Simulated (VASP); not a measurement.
Output of a VASP run:

File OSZICAR:
```
       N       E                     dE             d eps       ncg     rms          rms(c)
DAV:   1     0.148174495683E+03    0.14817E+03   -0.10218E+04  1600   0.111E+03
DAV:   2    -0.144413752490E+02   -0.16262E+03   -0.15995E+03  2176   0.278E+02
DAV:   3    -0.222142193009E+02   -0.77728E+01   -0.77629E+01  2784   0.573E+01
DAV:   4    -0.223456575370E+02   -0.13144E+00   -0.13140E+00  2136   0.661E+00
DAV:   5    -0.223484687710E+02   -0.28112E-02   -0.28112E-02  2552   0.705E-01    0.147E+01
RMM:   6    -0.208274614585E+02    0.15210E+01   -0.38144E+00  1779   0.107E+01    0.620E+00
RMM:   7    -0.208199648667E+02    0.74966E-02   -0.14092E+00  1986   0.557E+00    0.215E+00
RMM:   8    -0.208220173147E+02   -0.20524E-02   -0.32378E-01  1894   0.342E+00    0.105E+00
RMM:   9    -0.208118634046E+02    0.10154E-01   -0.22684E-01  2057   0.250E+00    0.658E-01
RMM:  10    -0.208080484847E+02    0.38149E-02   -0.47969E-02  2090   0.132E+00    0.263E-01
RMM:  11    -0.208094458623E+02   -0.13974E-02   -0.20122E-02  2232   0.701E-01    0.181E-01
RMM:  12    -0.208098313710E+02   -0.38551E-03   -0.49489E-03  2308   0.379E-01    0.552E-02
RMM:  13    -0.208099889925E+02   -0.15762E-03   -0.17077E-03  2332   0.197E-01    0.288E-02
RMM:  14    -0.208100586223E+02   -0.69630E-04   -0.60148E-04  2225   0.138E-01    0.334E-02
RMM:  15    -0.208100822297E+02   -0.23607E-04   -0.29112E-04  1898   0.867E-02    0.216E-02
RMM:  16    -0.208100942019E+02   -0.11972E-04   -0.11010E-04  1643   0.471E-02    0.240E-02
RMM:  17    -0.208100978136E+02   -0.36117E-05   -0.35837E-05  1388   0.354E-02
   1 F= -.20810098E+02 E0= -.20810092E+02  d E =-.208101E+02
       N       E                     dE             d eps       ncg     rms          rms(c)
DAV:   1    -0.208110916159E+02   -0.99741E-03   -0.70236E-02  2000   0.127E+00    0.138E-01
RMM:   2    -0.208112412323E+02   -0.14962E-03   -0.21244E-03  1482   0.243E-01    0.599E-02
RMM:   3    -0.208112568850E+02   -0.15653E-04   -0.22457E-04  1572   0.905E-02    0.332E-02
RMM:   4    -0.208112586220E+02   -0.17370E-05   -0.47191E-05  1547   0.421E-02
   2 F= -.20811259E+02 E0= -.20811248E+02  d E =-.116081E-02
       N       E                     dE             d eps       ncg     rms          rms(c)
DAV:   1    -0.208114470026E+02   -0.19012E-03   -0.67130E-02  1792   0.125E+00    0.142E-01
RMM:   2    -0.208116110813E+02   -0.16408E-03   -0.21676E-03  1476   0.250E-01    0.586E-02
RMM:   3    -0.208116319030E+02   -0.20822E-04   -0.26192E-04  1590   0.913E-02    0.341E-02
RMM:   4    -0.208116332478E+02   -0.13448E-05   -0.51251E-05  1597   0.377E-02
   3 F= -.20811633E+02 E0= -.20811615E+02  d E =-.153543E-02
```

OUTCAR:
```
------------------------ aborting loop because EDIFF is reached ----------------------------------------
  FORCE on cell =-STRESS in cart. coord.  units (eV):
  Direction    XX          YY          ZZ          XY          YZ          ZX
  --------------------------------------------------------------------------------------
  Total       -0.1824430     -0.1824430     -0.0956870      0.0000000     -0.0000000      0.0000000
  in kB       -3.9093219     -3.9093224     -2.0503453      0.0000000     -0.0000000      0.0000000
  external PRESSURE =      -3.2896632 kB  Pullay stress =       0.0000000 kB
  volume of cell :       74.77
      direct lattice vectors                 reciprocal lattice vectors
     3.741305130  0.000000000  0.000000000     0.267286405  0.154317868  0.000000000
    -1.870652565  3.240065509  0.000000000     0.000000000  0.308635735  0.000000000
     0.000000000  0.000000000  6.168214894     0.000000000  0.000000000  0.162121459
  FREE ENERGIE OF THE ION-ELECTRON SYSTEM (eV)
  ---------------------------------------------------
  free  energy   TOTEN  =       -20.8116332478 eV

  energy  without entropy=      -20.8115972291  energy(sigma->0) =      -20.81161524

 reached required accuracy - stopping structural energy minimisation
```
(Selected blocks of OUTCAR.)

File POSCAR:
```
ZrSe2
1
    3.7413051303     0.0000000000     0.0000000000
   -1.8706525652     3.2400655088     0.0000000000
    0.0000000000     0.0000000000     6.1682148937
Zr Se
1 2
Direct
  0.0000000000   0.0000000000   0.0000000000
  0.3333330000   0.6666670000   0.2550000000
  0.6666670000   0.3333330000   0.7450000000
```

Problem. Write an INCAR and KPOINTS that could have produced this output.

Solution. One answer among several that fit: the input of the run itself, PBEsol GGA, plane waves, VASP's PBE PAW potentials (set 64).

### INCAR
```
ALGO = Fast
EDIFF = 1E-5
EDIFFG = -0.03
ENCUT = 400
GGA = PS
IBRION = 2
ISIF = 2
ISMEAR = 0
LASPH = .True.
LCHARG = .False.
LMAXMIX = 4
LREAL = .False.
LWAVE = .False.
NELM = 100
NELMIN = 4
NSW = 20
PREC = Normal
SIGMA = 0.05
SYSTEM = ZrSe2
```

### KPOINTS
```
Automatic mesh
0
Gamma
9 9 5
0 0 0
```

POTCAR, in this order: Zr_sv Se (PBE.64 set). Program: vasp_std.

Without a dispersion term in the relaxation, distances and binding between the weakly bound layers, chains or molecules are unreliable, and so is what depends on them.

The compound is ZrSe2 in the 1T layered structure. This run relaxes the ions in a fixed cell. Symmetry was kept, so distortions that lower it aren't found.
